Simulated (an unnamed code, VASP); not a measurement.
# Ge3F2: VASP beside the unnamed code, part 2 of 2

One calculation is typed for both programs; each brings its own data sets. How far apart do they land? Of the first pair: The cell is taken from a series of runs on this material, whose earlier steps may have relaxed, scaled, displaced or heated it; both programs get it as it stands.

VASP 6.6.1 and the unnamed code.

So far: Starting point; VASP: single point, PBEsol, pair 1; the unnamed code: single point, PBEsol, pair 1; Side by side.

### Step 5. The unnamed code: single point, PBEsol, pair 2

Level of this step: the unnamed code beside VASP: Kohn-Sham DFT, plane waves, PBEsol (unnamed code).

A single point takes one fixed geometry, so differences don't come from the geometry; what else differs is listed under the comparison.

The cell is taken from a series of runs on this material, whose earlier steps may have relaxed, scaled, displaced or heated it; both programs get it as it stands.

Contents of input.yaml:

```yaml
crystal:
  lattice:
    - [4.000810168, 0.0, 0.0]
    - [0.0, 5.658, 0.0]
    - [0.0, 0.0, 36.8]
  atoms:
    - { symbol: Ge, position: [0.0, 0.0031341128, 0.4458517281] }
    - { symbol: Ge, position: [0.0, 0.7493803981, 0.5] }
    - { symbol: Ge, position: [0.5, 0.5006196019, 0.5] }
    - { symbol: Ge, position: [0.5, 0.2468658872, 0.4458517281] }
    - { symbol: Ge, position: [0.0, 0.0031341128, 0.5541482719] }
    - { symbol: Ge, position: [0.5, 0.2468658872, 0.5541482719] }
    - { symbol: F, position: [0.0, 0.8189139309, 0.4079086255] }
    - { symbol: F, position: [0.5, 0.4310860691, 0.4079086255] }
    - { symbol: F, position: [0.0, 0.8189139309, 0.5920913745] }
    - { symbol: F, position: [0.5, 0.4310860691, 0.5920913745] }
  periodic: [true, true, false]
kpoints:
  mp_grid: { grid: [6, 4, 1] }
  band_path:
    path: [[0, 0, 0], [0.5, 0, 0], [0.5, 0.5, 0], [0, 0.5, 0], [0, 0, 0]]
    npoints: 10
hamiltonian:
  xc: pbesol
  pseudopotentials: { kind: paw, paw: { folder: soft_1 }, xc_functional: pbe }
scf:
  occupations: { method: fermi_dirac, width: 0.02 }
  n_extra_bands: 7
output:
  eigenvalues: true
  forces: true
  stress: true
  write_density: true
  write_potential: true
  elf: true
  volumetric_format: npy
```

Run with:

```console
dft run input.yaml --threads 3 --pin off --max-ram 92160MiB --backend cuda --events-out ev --progress --plain --runs-dir out --devices 1 --max-vram 13GiB
```

Numbers of over 12 decimals in the logs are rounded to 6 here.

The program printed:

```text
[...]
GPUs: using 1 of 1 available (devices: 1).
[...]
GPU FFT provider: cuFFT
GPU libraries: cuBLAS 13.8.2, cuFFT 12.4.0, cuSOLVER 12.3.4
Crystal: 10 atoms, lattice volume = 833.026 Å³
Basis set: ecut = 420 eV, 16365 PW (Γ), exchange–correlation on 54×80×500 points (8 copies of the dense FFT grid, shifted against one another)
[...]
k-point 0: bands = [... 52 lower, -8.9410, -8.5661, -7.5463, -6.7891, -5.8454, -5.5659, -5.0100, -4.6423, ... 3 higher]
  k-point 1: bands = [... 52 lower, -8.7417, -8.3139, -7.5073, -7.2605, -6.1759, -5.2364, -5.2256, -4.3365, ... 3 higher]
  k-point 2: bands = [... 52 lower, -8.3532, -7.8685, -7.6219, -7.4681, -6.1743, -5.5424, -5.0362, -4.1344, ... 3 higher]
  k-point 11: bands = [... 52 lower, -8.8097, -8.8097, -8.7033, -8.7033, -5.2587, -5.2587, -3.3545, -3.3545, ... 3 higher]
[key lines of the parts left out:]
SCF converged after 9 iterations
Free energy (F): -28722.084811 eV
Fermi energy:    -6.493201 eV
P = ½ c Tr σ = 1.5549 N/m
```

Elapsed: 10 s, on 1 × NVIDIA H100 80GB HBM3 (shared by up to 6 runs) with 3 threads of AMD EPYC 7R13 (Zen 3), shared host; peak memory 1.4 GiB.

### Step 6. VASP: single point, PBEsol, pair 2

The same cell, functional, mesh and smearing now go to VASP, with its own data sets.

Contents of INCAR:

```
SYSTEM = Ge3F2
PREC = Accurate
ENCUT = 520
EDIFF = 1E-06
NELM = 120
ISMEAR = -1
SIGMA = 0.02
LREAL = .FALSE.
ALGO = Normal
GGA = PS
NBANDS = 69
LORBIT = 11
LWAVE = .FALSE.
LCHARG = .FALSE.
ISIF = 2
LDIPOL = .TRUE.
IDIPOL = 3
DIPOL = 0.5 0.5 0.5
LVHAR = .TRUE.
LASPH = .TRUE.
GGA_COMPAT = .FALSE.
EFERMI = MIDGAP
NELMDL = -8
KPAR = 2
```

Contents of POSCAR:

```
Ge3F2
1.0
    4.0008101680      0.0000000000      0.0000000000
    0.0000000000      5.6580000000      0.0000000000
    0.0000000000      0.0000000000     36.8000000000
Ge F
6 4
Direct
    0.0000000000      0.0031341128      0.4458517281
    0.0000000000      0.7493803981      0.5000000000
    0.5000000000      0.5006196019      0.5000000000
    0.5000000000      0.2468658872      0.4458517281
    0.0000000000      0.0031341128      0.5541482719
    0.5000000000      0.2468658872      0.5541482719
    0.0000000000      0.8189139309      0.4079086255
    0.5000000000      0.4310860691      0.4079086255
    0.0000000000      0.8189139309      0.5920913745
    0.5000000000      0.4310860691      0.5920913745
```

Contents of KPOINTS:

```
Automatic mesh
0
Gamma
6 4 1
0 0 0
```

The projector-augmented-wave data sets are Ge_d and F (PBE family, release 64).

Run with:

```console
mpirun -np 2 vasp_std
```

The program printed:

```text
[banner, memory and clock lines left out]
running    2 mpi-ranks, on    1 nodes
[...]
[... a notice as in an earlier step ...]

 LDA part: xc-table for (Slater+PW92), standard interpolation
 POSCAR, INCAR and KPOINTS ok, starting setup
[...]
entering main loop
       N       E                     dE             d eps       ncg     rms          rms(c)
DAV:   1     0.128320926140E+04    0.12832E+04   -0.52434E+04  2045   0.204E+03
DAV:   2     0.214787567801E+03   -0.10684E+04   -0.10288E+04  2208   0.509E+02
DAV:   3    -0.326824281277E+02   -0.24747E+03   -0.24232E+03  2397   0.216E+02
DAV:   4    -0.503687571558E+02   -0.17686E+02   -0.17520E+02  1928   0.711E+01
[...]
DAV:  25    -0.478267007532E+02   -0.36060E-05   -0.13229E-07  1130   0.696E-03    0.363E-04
DAV:  26    -0.478267029899E+02   -0.22367E-05   -0.45457E-08  1049   0.276E-03    0.101E-04
DAV:  27    -0.478267037552E+02   -0.76534E-06   -0.25576E-08  1069   0.234E-03
   1 F= -.47826704E+02 E0= -.47826704E+02  d E =-.196249E-07
```

From OUTCAR (step 6):

```text
  Total        3.2621871      0.9182045      0.1922325      0.0000000      0.0000000      0.0000000
  in kB        6.2742344      1.7660024      0.3697249      0.0000000      0.0000000      0.0000000
  external PRESSURE =       2.8033206 kB  Pullay stress =       0.0000000 kB

 POSITION                                       TOTAL-FORCE (eV/Angst)
 -----------------------------------------------------------------------------------
      0.00000      0.01773     16.40734         0.000000      0.054562      0.072358
      0.00000      4.23999     18.40000        -0.000000     -0.000102      0.000000
      2.00041      2.83251     18.40000        -0.000000      0.000102      0.000000
      2.00041      1.39677     16.40734        -0.000000     -0.054562      0.072358
      0.00000      0.01773     20.39266         0.000000      0.054562     -0.072358
      2.00041      1.39677     20.39266        -0.000000     -0.054562     -0.072358
      0.00000      4.63342     15.01104        -0.000000     -0.056218     -0.073274
      2.00041      2.43908     15.01104        -0.000000      0.056218     -0.073274
      0.00000      4.63342     21.78896        -0.000000     -0.056218      0.073274
      2.00041      2.43908     21.78896        -0.000000      0.056218      0.073274
 -----------------------------------------------------------------------------------
    total drift:                                0.000000      0.000000      0.000000

  FREE ENERGIE OF THE ION-ELECTRON SYSTEM (eV)
  ---------------------------------------------------
  free  energy   TOTEN  =       -47.8267037552 eV

  energy  without entropy=      -47.8267037356  energy(sigma->0) =      -47.82670375

[... 1 part as in an earlier step ...]

[... 2 further parts left out ...]
[key lines of the parts left out:]
E-fermi :  -4.3413
```

### Step 7. Comparison

Compared:

| quantity | unnamed code | VASP | difference |
| --- | --- | --- | --- |
| gap on the k mesh (eV) | 0.613 | 0.615 | -0.002 |

Forces (eV/Å; atoms numbered as in POSCAR):

| atom | unnamed code x, y, z | VASP x, y, z |
| --- | --- | --- |
| Ge1 | 0.000, -0.004, 0.001 | 0.000, 0.055, 0.072 |
| Ge2 | 0.000, 0.004, 0.000 | 0.000, 0.000, 0.000 |
| Ge3 | 0.000, -0.004, 0.000 | 0.000, 0.000, 0.000 |
| Ge4 | 0.000, 0.004, 0.001 | 0.000, -0.055, 0.072 |
| Ge5 | 0.000, -0.004, -0.001 | 0.000, 0.055, -0.072 |
| Ge6 | 0.000, 0.004, -0.001 | 0.000, -0.055, -0.072 |
| F7 | 0.000, -0.001, -0.002 | 0.000, -0.056, -0.073 |
| F8 | 0.000, 0.001, -0.002 | 0.000, 0.056, -0.073 |
| F9 | 0.000, -0.001, 0.002 | 0.000, -0.056, 0.073 |
| F10 | 0.000, 0.001, 0.002 | 0.000, 0.056, 0.073 |

The forces differ by 47 meV/Å r.m.s., where the r.m.s. force is 0.002 eV/Å in the unnamed code and 0.047 eV/Å in VASP: the atoms lie near their places of rest in the unnamed code, so a percentage would say little (all taken over all components). A gap on the mesh is an upper bound, since the band edges may lie between its points. Where the cell holds vacuum, a pressure given here is an average over it and none of the material.

### Step 8. The unnamed code: relaxation, PBEsol

The two programs are compared at the cell with which this relaxation starts, whose forces are those of its first step.

The structure compared here is the start of the unnamed-code relaxation; VASP solves that cell, so the two are compared at the walk's first step.

Contents of input.yaml:

```yaml
crystal:
  lattice:
    - [4.000810168, 0.0, 0.0]
    - [0.0, 5.658, 0.0]
    - [0.0, 0.0, 40.7]
  atoms:
    - { symbol: Ge, position: [0.0, 0.0, 0.4508499977] }
    - { symbol: Ge, position: [0.0, 0.75, 0.5] }
    - { symbol: Ge, position: [0.5, 0.5, 0.5] }
    - { symbol: Ge, position: [0.5, 0.25, 0.4508499977] }
    - { symbol: Ge, position: [0.0, 0.0, 0.5491500023] }
    - { symbol: Ge, position: [0.5, 0.25, 0.5491500023] }
    - { symbol: F, position: [0.0, 0.827601046, 0.4169563619] }
    - { symbol: F, position: [0.5, 0.422398954, 0.4169563619] }
    - { symbol: F, position: [0.0, 0.827601046, 0.5830436381] }
    - { symbol: F, position: [0.5, 0.422398954, 0.5830436381] }
  periodic: [true, true, false]
kpoints:
  mp_grid: { grid: [6, 4, 1] }
hamiltonian:
  xc: pbesol
  pseudopotentials: { kind: paw, paw: { folder: soft_1 }, xc_functional: pbe }
scf:
  occupations: { method: fermi_dirac, width: 0.02 }
relax:
  f_tol: 0.02
  max_steps: 100
```

Run with:

```console
dft run input.yaml --threads 3 --pin off --max-ram 92160MiB --backend cuda --events-out ev --progress --plain --runs-dir out --devices 1 --max-vram 13GiB
```

The program printed:

```text
GPUs: using 1 of 1 available (devices: 1).
[...]
GPU FFT provider: cuFFT
GPU libraries: cuBLAS 13.8.2, cuFFT 12.4.0, cuSOLVER 12.3.4
Crystal: 10 atoms, lattice volume = 921.309 Å³
Basis set: ecut = 420 eV, 18095 PW (Γ), exchange–correlation on 54×80×576 points (8 copies of the dense FFT grid, shifted against one another)
Bands: 68, of which v1, the nominal top of the filled ones, is band 56 counted from 1 (55 counted from 0)
[...]
- { symbol: Ge, position: [0, 0.749380, 0.500000] }
    - { symbol: Ge, position: [0.5, 0.500620, 0.500000] }
    - { symbol: Ge, position: [0.5, 0.246866, 0.451040] }
    - { symbol: Ge, position: [0, 0.00313411, 0.548960] }
    - { symbol: Ge, position: [0.5, 0.246866, 0.548960] }
    - { symbol: F, position: [0, 0.818914, 0.416733] }
    - { symbol: F, position: [0.5, 0.431086, 0.416733] }
    - { symbol: F, position: [0, 0.818914, 0.583267] }
    - { symbol: F, position: [0.5, 0.431086, 0.583267] }
[key lines of the parts left out:]
SCF converged after 6 iterations
Free energy (F): -28722.084830 eV
Fermi energy:    -6.493288 eV
```

It took 15 s on 1 × NVIDIA H100 80GB HBM3 (shared by up to 6 runs) with 3 threads of AMD EPYC 7R13 (Zen 3), shared host; peak memory 1.1 GiB.

### Step 9. VASP: single point, PBEsol, start cell, pair 3

The same cell, functional, mesh and smearing now go to VASP, with its own data sets.

INCAR is that of step 6.

Contents of POSCAR:

```
Ge3F2
1.0
    4.0008101680      0.0000000000      0.0000000000
    0.0000000000      5.6580000000      0.0000000000
    0.0000000000      0.0000000000     40.7000000000
Ge F
6 4
Direct
    0.0000000000      0.0000000000      0.4508500000
    0.0000000000      0.7500000000      0.5000000000
    0.5000000000      0.5000000000      0.5000000000
    0.5000000000      0.2500000000      0.4508500000
    0.0000000000      0.0000000000      0.5491500000
    0.5000000000      0.2500000000      0.5491500000
    0.0000000000      0.8276010958      0.4169563636
    0.5000000000      0.4223989042      0.4169563636
    0.0000000000      0.8276010958      0.5830436364
    0.5000000000      0.4223989042      0.5830436364
```

KPOINTS is that of step 6.

Run with:

```console
mpirun -np 2 vasp_std
```

The program printed:

```text
[... set-up lines as in an earlier step ...]
 entering main loop
       N       E                     dE             d eps       ncg     rms          rms(c)
DAV:   1     0.123645605675E+04    0.12365E+04   -0.52025E+04  2006   0.193E+03
DAV:   2     0.202910897542E+03   -0.10335E+04   -0.99770E+03  2272   0.470E+02
DAV:   3    -0.350651824996E+02   -0.23798E+03   -0.23398E+03  2471   0.211E+02
DAV:   4    -0.501260967947E+02   -0.15061E+02   -0.14907E+02  1883   0.655E+01
[...]
DAV:  25    -0.476288202177E+02   -0.20552E-05   -0.45675E-08  1137   0.344E-03    0.132E-04
DAV:  26    -0.476288218937E+02   -0.16760E-05   -0.22149E-08  1162   0.160E-03    0.122E-04
DAV:  27    -0.476288223635E+02   -0.46985E-06   -0.16871E-08  1105   0.301E-03
   1 F= -.47628822E+02 E0= -.47628822E+02  d E =-.117087E-06
```

Parts of OUTCAR (step 9):

```text
  Total        2.5320493      4.4742062      7.2889037      0.0000000      0.0000000      0.0000000
  in kB        4.4032916      7.7807467     12.6755700      0.0000000      0.0000000      0.0000000
  external PRESSURE =       8.2865361 kB  Pullay stress =       0.0000000 kB

 POSITION                                       TOTAL-FORCE (eV/Angst)
 -----------------------------------------------------------------------------------
      0.00000      0.00000     18.34960         0.000000      1.269242      1.366809
      0.00000      4.24350     20.35000         0.000000     -0.118159      0.000000
      2.00041      2.82900     20.35000         0.000000      0.118159      0.000000
      2.00041      1.41450     18.34960         0.000000     -1.269242      1.366809
      0.00000      0.00000     22.35040         0.000000      1.269242     -1.366809
      2.00041      1.41450     22.35040         0.000000     -1.269242     -1.366809
      0.00000      4.68257     16.97012         0.000000     -1.042074     -1.364842
      2.00041      2.38993     16.97012         0.000000      1.042074     -1.364842
      0.00000      4.68257     23.72988         0.000000     -1.042074      1.364842
      2.00041      2.38993     23.72988         0.000000      1.042074      1.364842
 -----------------------------------------------------------------------------------
    total drift:                                0.000000     -0.000000     -0.000000

  FREE ENERGIE OF THE ION-ELECTRON SYSTEM (eV)
  ---------------------------------------------------
  free  energy   TOTEN  =       -47.6288223635 eV

  energy  without entropy=      -47.6288222465  energy(sigma->0) =      -47.62882231

[... 1 part as in an earlier step ...]

[... 2 further parts left out ...]
[key lines of the parts left out:]
E-fermi :  -4.2002
```

### Step 10. Differences

Forces (eV/Å; atoms numbered as in POSCAR):

| atom | unnamed code x, y, z | VASP x, y, z |
| --- | --- | --- |
| Ge1 | 0.000, 1.205, 1.282 | 0.000, 1.269, 1.367 |
| Ge2 | 0.000, -0.115, 0.000 | 0.000, -0.118, 0.000 |
| Ge3 | 0.000, 0.115, 0.000 | 0.000, 0.118, 0.000 |
| Ge4 | 0.000, -1.205, 1.282 | 0.000, -1.269, 1.367 |
| Ge5 | 0.000, 1.205, -1.282 | 0.000, 1.269, -1.367 |
| Ge6 | 0.000, -1.205, -1.282 | 0.000, -1.269, -1.367 |
| F7 | 0.000, -0.980, -1.280 | 0.000, -1.042, -1.365 |
| F8 | 0.000, 0.980, -1.280 | 0.000, 1.042, -1.365 |
| F9 | 0.000, -0.980, 1.280 | 0.000, -1.042, 1.365 |
| F10 | 0.000, 0.980, 1.280 | 0.000, 1.042, 1.365 |

The forces differ by 55 meV/Å r.m.s., which is 5.9 % of the r.m.s. force of 0.926 eV/Å (both taken over all components). Where the cell holds vacuum, a pressure given here is an average over it and none of the material.

### Step 11. Results

```json
{
 "r.m.s. force difference (single point, PBEsol, pair 1)": "47 meV/Å",
 "r.m.s. force difference (single point, PBEsol, pair 2)": "47 meV/Å",
 "r.m.s. force difference (single point, PBEsol, start cell, pair 3)": "5.9 % of the r.m.s. force"
}
```

What this shows: The r.m.s. force difference is 47 meV/Å (single point, PBEsol, pair 2), beyond the 12 meV/Å picked in this series as the mark of a large difference. What causes the difference of the single point, PBEsol, pair 1 pair stays open here. What causes the difference of the single point, PBEsol, pair 2 pair stays open here. What causes the difference of the single point, PBEsol, start cell, pair 3 pair stays open here. Pairs 1 and 2 hold one cell, so they aren't independent. 1 further pair of this series is not shown here. Such differences can come from data sets, numerical settings and the points named under the comparisons, not from the functional's error against experiment.

[Lines on the potential files, build, host, timing and source positions are cut from VASP's logs without a mark.]

[Logs are printed without paths, hosts, clocks, repeated set-up lines and the standing remarks that a program may print on its own settings, such as how far it seeks lower states.]

[Hosts, paths, dates, database ids (printed as entryN), source tags and the programs' standing remarks are cut or masked in the printed files.]

[VASP runs that did not converge can be left out without a line of their own.]
